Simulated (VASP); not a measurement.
# A VASP study of CrO2 (PBEsol + U): structure first, properties next

What structure does CrO2 take at this level, and what are its properties? The steps: magnetic order: ferromagnetic, magnetic order: antiferromagnetic within the cell, magnetic order: antiferromagnetic, q = (0, 0, 1/2), magnetic order: antiferromagnetic, q = (1/2, 1/2, 1/2), magnetic order: antiferromagnetic, q = (1/2, 1/2, 0), the orders side by side, full relaxation (PBEsol + U), second relaxation, single point with fields (PBEsol + U), band structure (PBEsol + U), total and projected DOS (PBEsol + U), core-level energies (PBEsol + U), volume scan with PBEsol + U and fit for PBEsol + U. The start is a cell from a database of measured crystal structures.

Calculated with VASP 6.6.1; PBEsol, DFT+U (Cr d 4 eV), spin-polarised from a ferromagnetic start; plane waves and PAW (Cr_pv, O), in the first sound run; inputs show where later runs differ.

Most raw output is cut from this account.

## Step 1: The structure

It takes space group P4_2/mnm (No. 136, tetragonal). Conventional cell: a = 4.421 Å, b = 4.421 Å, c = 2.917 Å, α = 90.00°, β = 90.00°, γ = 90.00°. Nearest to Cr lie 6 O at 1.88 to 1.92 Å. O has 3 Cr at 1.88 to 1.92 Å nearest. Farther neighbours and most contacts between anions are not listed.

## Step 2: Magnetic order: ferromagnetic

The properties of a magnet depend on its order, so a few collinear patterns are compared first on the cell as listed, beginning with all moments parallel. PBEsol restores the gradient expansion of exchange and is tuned for the cells of solids. A Hubbard U penalises fractional filling of the localised shell, which semilocal functionals favour.

Input file INCAR:

```
SYSTEM = CrO2
PREC = Accurate
ENCUT = 520
EDIFF = 1E-06
NELM = 100
ISMEAR = 0
SIGMA = 0.05
LREAL = .FALSE.
ALGO = Normal
GGA = PS
NBANDS = 37
ISPIN = 2
MAGMOM = 3 3 0 0 0 0
LDAU = .TRUE.
LDAUTYPE = 2
LDAUL = 2 -1
LDAUU = 4 0
LDAUJ = 0 0
LDAUPRINT = 1
LASPH = .TRUE.
LMAXMIX = 4
LORBIT = 11
LWAVE = .FALSE.
LCHARG = .FALSE.
KPAR = 8
ISIF = 2
```

Input file POSCAR:

```
CrO2
1.0
    4.4210000000      0.0000000000      0.0000000000
    0.0000000000      4.4210000000      0.0000000000
    0.0000000000      0.0000000000      2.9170000000
Cr O
2 4
Direct
    0.0000000000      0.0000000000      0.0000000000
    0.5000000000      0.5000000000      0.5000000000
    0.3010000000      0.3010000000      0.0000000000
    0.1990000000      0.8010000000      0.5000000000
    0.6990000000      0.6990000000      0.0000000000
    0.8010000000      0.1990000000      0.5000000000
```

Input file KPOINTS:

```
Automatic mesh
0
Gamma
5 5 8
0 0 0
```

The projector-augmented-wave data sets are Cr_pv and O (PBE family, release 64).

Launch:

```
mpirun -np 8 vasp_std
```

Run time: 16 s. Hardware: 8 MPI ranks of AMD EPYC 9R45, shared host; peak memory 2 GiB; 98 s of CPU time.

The k-mesh is coarse for a metal. The PAW data sets were made with PBE, which is usual practice but a small mismatch for other functionals. At this level the cell is under a pressure of 3.1 GPa, so at these settings it is away from equilibrium.

This step gave:

```yaml
scf_cycles: 19
electrons: 48
bands: 37
irreducible_k_points: 30
symmetry_operations: 16
free_energy_toten: -46.40 eV
energy_at_zero_smearing: -46.40 eV
fermi_energy: 5.2 eV
pressure: 3.075 GPa
moment_of_the_cell_from_the_last_line_of_the_log: 4 μB
metallic: yes
```

Spin moment in the PAW sphere by atom:

```tsv
atom	spin moment in the PAW sphere (μB)
Cr1	2.39
Cr2	2.39
O3	-0.20
O4	-0.20
O5	-0.20
O6	-0.20
```

The run ends ferromagnetic with a largest moment of 2.39 μB, and the mesh shows no gap.

## Step 3: Magnetic order: antiferromagnetic within the cell

This step: PBEsol, DFT+U (Cr d 4 eV), spin-polarised from an antiferromagnetic start; plane waves and PAW (Cr_pv, O) (VASP 6.6.1).

Next, a pattern with opposite moments.

Edit INCAR of step 2 so:

```diff
@@ -10,5 +10,5 @@
 GGA = PS
-NBANDS = 37
+NBANDS = 33
 ISPIN = 2
-MAGMOM = 3 3 0 0 0 0
+MAGMOM = 3 -3 0 0 0 0
 LDAU = .TRUE.
```

POSCAR is that of step 2.

KPOINTS is that of step 2.

Launch:

```
mpirun -np 8 vasp_std
```

It took 14 s on 8 MPI ranks; peak memory 2 GiB; 87 s of CPU time.

The gap is read on the k-mesh alone, so it is an upper bound where the band edges lie off the mesh. At this level the cell is under a pressure of 2.1 GPa, so at these settings it is away from equilibrium.

Numbers from this step:

```
SCF cycles                     : 18
bands                          : 33
free energy (TOTEN)            : -46.04 eV
Fermi energy                   : 5.375 eV
pressure                       : 2.063 GPa
metallic                       : no
valence top at k               : 0, 0, 0.5
conduction bottom at k         : 0.4, 0, 0.5
least direct gap at k          : 0, 0, 0
gap on the k-mesh              : 0.2340 eV
least direct gap on the k-mesh : 0.6252 eV
```

Spin moment in the PAW sphere by atom:

```tsv
atom	spin moment in the PAW sphere (μB)
Cr1	2.05
Cr2	-2.05
O3	-0.02
O4	0.02
O5	-0.02
O6	0.02
```

Force by atom:

```tsv
atom	x (eV/Å)	y (eV/Å)	z (eV/Å)	size
Cr1	0.000	0.000	0.000	0.000
Cr2	0.000	0.000	0.000	0.000
O3	-0.192	-0.192	0.000	0.271
O4	0.192	-0.192	0.000	0.271
O5	0.192	0.192	0.000	0.271
O6	-0.192	0.192	0.000	0.271
```

The energy lies +60.5 meV an atom from the first pattern. The run ends antiferromagnetic with a largest moment of 2.05 μB, and the mesh shows a gap of 0.23 eV.

## Step 4: Magnetic order: antiferromagnetic, q = (0, 0, 1/2)

System of this step: CrO2. It takes space group P4_2/mnm (No. 136, tetragonal). Conventional cell: a = 4.421 Å, b = 4.421 Å, c = 2.917 Å, α = 90.00°, β = 90.00°, γ = 90.00°. Cr has 6 O at 1.88 to 1.92 Å nearest. Nearest to O lie 3 Cr at 1.88 to 1.92 Å. Farther neighbours and most contacts between anions are not listed.

Next, a pattern with opposite moments, which needs a doubled cell; q is given in the reciprocal vectors of the primitive cell.

Edit INCAR of step 3 so:

```diff
@@ -10,5 +10,5 @@
 GGA = PS
-NBANDS = 33
+NBANDS = 66
 ISPIN = 2
-MAGMOM = 3 -3 0 0 0 0
+MAGMOM = 3 -3 3 -3 0 0 0 0 0 0 0 0
 LDAU = .TRUE.
```

Input file POSCAR:

```
CrO2
1.0
    4.4210000000      0.0000000000      0.0000000000
    0.0000000000      4.4210000000      0.0000000000
    0.0000000000      0.0000000000      5.8340000000
Cr O
4 8
Direct
    0.0000000000      0.0000000000      0.0000000000
    0.0000000000      0.0000000000      0.5000000000
    0.5000000000      0.5000000000      0.2500000000
    0.5000000000      0.5000000000      0.7500000000
    0.3010000000      0.3010000000      0.0000000000
    0.3010000000      0.3010000000      0.5000000000
    0.1990000000      0.8010000000      0.2500000000
    0.1990000000      0.8010000000      0.7500000000
    0.6990000000      0.6990000000      0.0000000000
    0.6990000000      0.6990000000      0.5000000000
    0.8010000000      0.1990000000      0.2500000000
    0.8010000000      0.1990000000      0.7500000000
```

Input file KPOINTS:

```
Automatic mesh
0
Gamma
5 5 4
0 0 0
```

Launch:

```
mpirun -np 8 vasp_std
```

The job ended after 46 s (8 MPI ranks; peak memory 3 GiB; 4.8 min of CPU time).

At this level the cell is under a pressure of 2.0 GPa, so at these settings it is away from equilibrium.

Numbers from this step:

```
SCF cycles                     : 20
electrons                      : 96
bands                          : 66
irreducible k-points           : 18
symmetry operations            : 8
free energy (TOTEN)            : -92.2624 eV
Fermi energy                   : 5.071 eV
pressure                       : 2.016 GPa
conduction bottom at k         : 0, 0, 0.5
least direct gap at k          : 0, 0, 0.5
gap on the k-mesh              : 0.1985 eV
least direct gap on the k-mesh : 0.1985 eV
```

Spin moment in the PAW sphere by atom:

```tsv
atom	spin moment in the PAW sphere (μB)
Cr1	2.12
Cr2	-2.12
Cr3	2.12
Cr4	-2.12
O5	-0.07
O6	0.07
O7	-0.07
O8	0.07
O9	-0.07
O10	0.07
O11	-0.07
O12	0.07
```

Force by atom:

```tsv
atom	x (eV/Å)	y (eV/Å)	z (eV/Å)	size
Cr1	0.000	0.000	0.304	0.304
Cr2	0.000	0.000	0.304	0.304
Cr3	0.000	0.000	-0.304	0.304
Cr4	0.000	0.000	-0.304	0.304
O5	-0.284	-0.284	-0.034	0.403
O6	-0.284	-0.284	-0.034	0.403
O7	0.284	-0.284	0.034	0.403
O8	0.284	-0.284	0.034	0.403
O9	0.284	0.284	-0.034	0.403
O10	0.284	0.284	-0.034	0.403
O11	-0.284	0.284	0.034	0.403
O12	-0.284	0.284	0.034	0.403
```

The energy lies +45.4 meV an atom from the first pattern. The run ends antiferromagnetic with a largest moment of 2.12 μB, and the mesh shows a gap of 0.20 eV.

## Step 5: Magnetic order: antiferromagnetic, q = (1/2, 1/2, 1/2)

INCAR is that of step 4.

Input file POSCAR:

```
CrO2
1.0
   -4.4210000000      0.0000000000     -2.9170000000
    0.0000000000     -4.4210000000      2.9170000000
   -4.4210000000      0.0000000000      2.9170000000
Cr O
4 8
Direct
    0.0000000000      0.0000000000      0.0000000000
    0.5000000000      0.0000000000      0.5000000000
    0.2500000000      0.5000000000      0.2500000000
    0.7500000000      0.5000000000      0.7500000000
    0.6990000000      0.6990000000      0.0000000000
    0.1990000000      0.6990000000      0.5000000000
    0.2500000000      0.1990000000      0.5510000000
    0.7500000000      0.1990000000      0.0510000000
    0.3010000000      0.3010000000      0.0000000000
    0.8010000000      0.3010000000      0.5000000000
    0.2500000000      0.8010000000      0.9490000000
    0.7500000000      0.8010000000      0.4490000000
```

Input file KPOINTS:

```
Automatic mesh
0
Gamma
5 5 5
0 0 0
```

Launch:

```
mpirun -np 8 vasp_std
```

It took 44 s on 8 MPI ranks; peak memory 3.1 GiB; 4.7 min of CPU time.

Numbers from this step:

| Property | Result |
| --- | --- |
| SCF cycles | 19 |
| free energy (TOTEN) | -92.3030 eV |
| Fermi energy | 5.072 eV |
| pressure | 2.075 GPa |
| valence top at k | 0, 0, 0 |
| conduction bottom at k | 0, 0, 0 |
| least direct gap at k | 0, 0, 0 |
| gap on the k-mesh | 0.2096 eV |
| least direct gap on the k-mesh | 0.2096 eV |

Force by atom:

```tsv
atom	x (eV/Å)	y (eV/Å)	z (eV/Å)	size
Cr1	0.000	0.000	-0.031	0.031
Cr2	0.000	0.000	-0.031	0.031
Cr3	0.000	0.000	-0.031	0.031
Cr4	0.000	0.000	-0.031	0.031
O5	-0.268	-0.268	0.016	0.379
O6	-0.268	-0.268	0.016	0.379
O7	0.268	-0.268	0.016	0.379
O8	0.268	-0.268	0.016	0.379
O9	0.268	0.268	0.016	0.379
O10	0.268	0.268	0.016	0.379
O11	-0.268	0.268	0.016	0.379
O12	-0.268	0.268	0.016	0.379
```

The energy lies +42.0 meV an atom from the first pattern. The run ends antiferromagnetic with a largest moment of 2.13 μB, and the mesh shows a gap of 0.21 eV.

## Step 6: Magnetic order: antiferromagnetic, q = (1/2, 1/2, 0)

INCAR is that of step 5.

Input file POSCAR:

```
CrO2
1.0
    8.8420000000      0.0000000000      0.0000000000
    4.4210000000      4.4210000000      0.0000000000
    0.0000000000      0.0000000000      2.9170000000
Cr O
4 8
Direct
    0.0000000000      0.0000000000      0.0000000000
    0.5000000000      0.0000000000      0.0000000000
    0.0000000000      0.5000000000      0.5000000000
    0.5000000000      0.5000000000      0.5000000000
    0.0000000000      0.3010000000      0.0000000000
    0.5000000000      0.3010000000      0.0000000000
    0.6990000000      0.8010000000      0.5000000000
    0.1990000000      0.8010000000      0.5000000000
    0.0000000000      0.6990000000      0.0000000000
    0.5000000000      0.6990000000      0.0000000000
    0.3010000000      0.1990000000      0.5000000000
    0.8010000000      0.1990000000      0.5000000000
```

Input file KPOINTS:

```
Automatic mesh
0
Gamma
5 5 8
0 0 0
```

Launch:

```
mpirun -np 8 vasp_std
```

Run time: 1.7 min. Hardware: 8 MPI ranks; peak memory 5 GiB; 11 min of CPU time.

At this level the cell is under a pressure of 2.2 GPa, so at these settings it is away from equilibrium.

Numbers from this step:

```yaml
irreducible_k_points: 45
free_energy_toten: -92.3099 eV
fermi_energy: 5.199 eV
pressure: 2.163 GPa
valence_top_at_k: 0.4, 0, 0.5
conduction_bottom_at_k: 0.4, 0, 0.375
least_direct_gap_at_k: 0.4, 0, 0.375
gap_on_the_k_mesh: 0.3662 eV
least_direct_gap_on_the_k_mesh: 0.5476 eV
```

Spin moment in the PAW sphere by atom:

```tsv
atom	spin moment in the PAW sphere (μB)
Cr1	2.22
Cr2	-2.22
Cr3	2.09
Cr4	-2.09
O5	-0.11
O6	0.11
O7	-0.03
O8	0.03
O9	-0.11
O10	0.11
O11	-0.03
O12	0.03
```

Force by atom:

```tsv
atom	x (eV/Å)	y (eV/Å)	z (eV/Å)	size
Cr1	0.000	0.000	0.000	0.000
Cr2	0.000	0.000	0.000	0.000
Cr3	0.000	0.000	0.000	0.000
Cr4	0.000	0.000	0.000	0.000
O5	-0.060	-0.060	0.000	0.084
O6	-0.060	-0.060	0.000	0.084
O7	0.297	-0.297	0.000	0.420
O8	0.297	-0.297	0.000	0.420
O9	0.060	0.060	0.000	0.084
O10	0.060	0.060	0.000	0.084
O11	-0.297	0.297	0.000	0.420
O12	-0.297	0.297	0.000	0.420
```

The energy lies +41.4 meV an atom from the first pattern. The run ends antiferromagnetic with a largest moment of 2.22 μB, and the mesh shows a gap of 0.37 eV.

## Step 7: The orders side by side

This step: collinear orders at PBEsol, DFT+U (Cr d 4 eV); plane waves and PAW (VASP 6.6.1).

This step runs nothing: it gathers the runs above.

Patterns, by row:

```tsv
start	atoms	energy less that of the first (meV/atom)	largest site moment (μB)	end state
ferromagnetic	6	0	2.39	ferromagnetic
antiferromagnetic within the cell	6	60.5	2.05	antiferromagnetic
antiferromagnetic, q = (0, 0, 1/2)	12	45.4	2.12	antiferromagnetic
antiferromagnetic, q = (1/2, 1/2, 1/2)	12	42	2.13	antiferromagnetic
antiferromagnetic, q = (1/2, 1/2, 0)	12	41.4	2.22	antiferromagnetic
```

The session goes on in the lowest magnetic state found: ferromagnetic. The next one lies 41.4 meV an atom higher.

## Step 8: Full relaxation (PBEsol + U)

This step: PBEsol, DFT+U (Cr d 4 eV), spin-polarised from a ferromagnetic start; plane waves and PAW (Cr_pv, O) (VASP 6.6.1).

System of this step: CrO2. It takes space group P4_2/mnm (No. 136, tetragonal). Conventional cell: a = 4.421 Å, b = 4.421 Å, c = 2.917 Å, α = 90.00°, β = 90.00°, γ = 90.00°. Nearest to Cr lie 6 O at 1.88 to 1.92 Å. O has 3 Cr at 1.88 to 1.92 Å nearest. Farther neighbours and most contacts between anions are not listed.

Properties are meant for the cell that this level of theory prefers, so cell and atoms are relaxed first (ISIF = 3) until forces and stress are small; EDIFFG sets the threshold.

Edit INCAR of step 6 so:

```diff
@@ -10,5 +10,5 @@
 GGA = PS
-NBANDS = 66
+NBANDS = 36
 ISPIN = 2
-MAGMOM = 3 -3 3 -3 0 0 0 0 0 0 0 0
+MAGMOM = 2.39 2.39 -0.2 -0.2 -0.2 -0.2
 LDAU = .TRUE.
@@ -25,2 +25,5 @@
 KPAR = 8
-ISIF = 2
+IBRION = 2
+NSW = 60
+ISIF = 3
+EDIFFG = -0.01
```

Input file POSCAR:

```
CrO2
1.0
    4.4210000000      0.0000000000      0.0000000000
    0.0000000000      4.4210000000      0.0000000000
    0.0000000000      0.0000000000      2.9170000000
Cr O
2 4
Direct
    0.0000000000      0.0000000000      0.0000000000
    0.5000000000      0.5000000000      0.5000000000
    0.3010000000      0.3010000000      0.0000000000
    0.1990000000      0.8010000000      0.5000000000
    0.6990000000      0.6990000000      0.0000000000
    0.8010000000      0.1990000000      0.5000000000
```

Input file KPOINTS:

```
Automatic mesh
0
Gamma
5 5 7
0 0 0
```

Launch:

```
mpirun -np 8 vasp_std
```

Wall time 37 s (8 MPI ranks); peak memory 2 GiB; 3.8 min of CPU time.

The magnetic order is the lowest of the few collinear ones that converged above; longer or canted patterns were not tried. The run keeps the 16 symmetry operations of its start, so it cannot find a distortion of lower symmetry.

The steps of the relaxation:

```tsv
step	energy less that of the first step (eV)	largest force (eV/Å)	pressure (GPa)	volume (Å³)
1	0.0000	0.0032	3.07	57.01
2	-0.0016	0.0869	-3.10	58.53
3	-0.0089	0.0495	-0.27	57.80
4	-0.0100	0.0161	-0.08	57.74
5	-0.0102	0.0026	0.02	57.71
```

```tsv
conventional cell, symmetrised	before	after	change
a (Å)	4.421	4.424	+0.1 %
b (Å)	4.421	4.424	+0.1 %
c (Å)	2.917	2.949	+1.1 %
volume (Å³/atom)	9.50	9.62	+1.2 %
```

Final coordinates:

```xyz
6
Lattice="4.4238 0.0000 0.0000 0.0000 4.4238 0.0000 0.0000 0.0000 2.9490" Properties=species:S:1:pos:R:3 pbc="T T T"
Cr    0.0000    0.0000    0.0000
Cr    2.2119    2.2119    1.4745
O     1.3340    1.3340    0.0000
O     0.8779    3.5459    1.4745
O     3.0898    3.0898    0.0000
O     3.5459    0.8779    1.4745
```

Numbers from this step:

```
electrons                       : 48
bands                           : 36
irreducible k-points            : 24
symmetry operations             : 16
free energy (TOTEN)             : -46.41 eV
energy at zero smearing         : -46.41 eV
Fermi energy                    : 5.052 eV
pressure                        : 0.01750 GPa
metallic                        : yes
SCF cycles over all ionic steps : 52
```

Spin moment in the PAW sphere by atom:

```tsv
atom	spin moment in the PAW sphere (μB)
Cr1	2.41
Cr2	2.41
O3	-0.20
O4	-0.20
O5	-0.20
O6	-0.20
```

It ends with a largest force of 0.003 eV/Å and a pressure of 0.02 GPa.

## Step 9: Second relaxation

A relaxation keeps the plane waves of the cell it began with, so it is repeated from the new cell, on a basis made for it.

INCAR is that of step 8.

Input file POSCAR:

```
CrO2
1.0
    4.4237731179      0.0000000000      0.0000000000
    0.0000000000      4.4237731179      0.0000000000
    0.0000000000      0.0000000000      2.9489567287
Cr O
2 4
Direct
    0.0000000000      0.0000000000      0.0000000000
    0.5000000000      0.5000000000      0.5000000000
    0.3015531334      0.3015531334      0.0000000000
    0.1984468666      0.8015531334      0.5000000000
    0.6984468666      0.6984468666      0.0000000000
    0.8015531334      0.1984468666      0.5000000000
```

KPOINTS is that of step 8.

Launch:

```
mpirun -np 8 vasp_std
```

Wall time 13 s (8 MPI ranks); peak memory 1.9 GiB.

Little changed from the start: no atom moved by 0.005 Å and no cell edge by 0.1 %.

Numbers from this step:

* free energy (TOTEN): -46.42 eV
* energy at zero smearing: -46.42 eV
* pressure: 0.05791 GPa
* SCF cycles over all ionic steps: 19

It ends with a largest force of 0.002 eV/Å and a pressure of 0.06 GPa. The volume moved by under 0.01 %: the run met its threshold at the first step.

## Step 10: Single point with fields (PBEsol + U)

A single point on the relaxed cell gives a clean self-consistent state, with density, ELF and potential written out.

Edit INCAR of step 9 so:

```diff
@@ -23,7 +23,5 @@
 LWAVE = .FALSE.
-LCHARG = .FALSE.
-KPAR = 8
-IBRION = 2
-NSW = 60
-ISIF = 3
-EDIFFG = -0.01
+LCHARG = .TRUE.
+ISIF = 2
+LELF = .TRUE.
+LVHAR = .TRUE.
```

POSCAR is that of step 9.

KPOINTS is that of step 9.

Launch:

```
mpirun -np 8 vasp_std
```

Elapsed: 15 s, on 8 MPI ranks; peak memory 0.86 GiB.

With spin, VASP writes an ELF for each channel.

This step gave:

```
SCF cycles : 18
bands      : 40
pressure   : 0.1326 GPa
```

Valence electrons inside each PAW sphere by angular momentum. Sphere charges, by row:

```tsv
atom	s (e)	p (e)	d (e)	tot (e)
Cr1	0.365	6.471	3.968	10.8
Cr2	0.365	6.471	3.968	10.8
O3	1.566	3.453	0	5.018
O4	1.566	3.453	0	5.018
O5	1.566	3.453	0	5.018
O6	1.566	3.453	0	5.018
```

Spin density in the ab plane at fractional z = 0.000, with atoms of Cr and O within 0.2 Å of it.

Ten even steps from '_' (-0.4 e/Å³) to '@' (2.9 e/Å³), each cell a mean:
```
%%**::..................::++
==--::....................::
................______......
................________....
................________....
..................______....
............................
......____..................
....________................
....__________..............
......________..............
::......____............::::
**--....................--**
@@**::..................==%%
```
Columns run along a (4.4 Å), rows up along b (4.4 Å). Atoms in or near the plane, at fractional coordinates: Cr at (0.00, 0.00), O at (0.30, 0.30), O at (0.70, 0.70).

Valence density in the ab plane at fractional z = 0.000, with atoms of Cr and O within 0.2 Å of it. It is the smooth field of the valence electrons, not physical close to the nuclei.

Values in e/Å³, 14 rows by 14 columns, each cell a mean:
```
 9  6  2  0  0  0  0  0  0  0  0  1  3  8
 4  3  1  0  0  0  0  0  0  1  1  1  1  3
 1  0  0  0  0  0  0  0  1  3  3  2  1  1
 0  0  0  0  0  0  0  1  3  6  7  3  1  0
 0  0  0  0  0  0  0  1  3  6  6  3  1  0
 0  0  0  0  0  0  0  0  1  3  3  1  0  0
 0  0  0  0  0  0  0  0  0  1  1  0  0  0
 0  0  0  1  2  1  1  0  0  0  0  0  0  0
 0  0  1  4  5  4  1  0  0  0  0  0  0  0
 0  0  2  5  7  5  2  0  0  0  0  0  0  0
 0  1  1  4  5  4  1  0  0  0  0  0  0  0
 2  1  1  1  2  1  0  0  0  0  0  0  1  2
 7  5  1  1  0  0  0  0  0  0  0  0  3  6
11  7  2  0  0  0  0  0  0  0  0  1  4  9
```
Columns run along a (4.4 Å), rows up along b (4.4 Å). Atoms in or near the plane, at fractional coordinates: Cr at (0.00, 0.00), O at (0.30, 0.30), O at (0.70, 0.70).

ELF of up spins in the ab plane at fractional z = 0.000, with atoms of Cr and O within 0.2 Å of it. It is the smooth field of the valence electrons, not physical close to the nuclei.

Ten even steps from '0' (0.01) to '9' (0.81), each cell a mean:
```
13521000343221
45410003798522
23200016999952
11000027966983
10000026976994
00001013899973
00255411367630
03799851122100
16997984000000
26985795100001
13898995000012
32489972000245
12236630001353
01312100011241
```
Columns run along a (4.4 Å), rows up along b (4.4 Å). Atoms in or near the plane, at fractional coordinates: Cr at (0.00, 0.00), O at (0.30, 0.30), O at (0.70, 0.70).

In this run the pressure is 0.13 GPa, small enough to go on.

[end of part 1 of 2]

[Lines on the potential files, build, host, timing and source positions are cut from VASP's logs without a mark.]

[Logs are printed without paths, hosts, clocks, repeated set-up lines and the standing remarks that a program may print on its own settings, such as how far it seeks lower states.]

[Hosts, paths, dates, database ids (printed as entryN), source tags and the programs' standing remarks are cut or masked in the printed files.]

[A measured line is paired with the nearest computed mode of its activity, which favours agreement.]

[In band tables of VASP the shares of atoms and orbitals are scaled to a sum of 1 inside the atoms' spheres.]
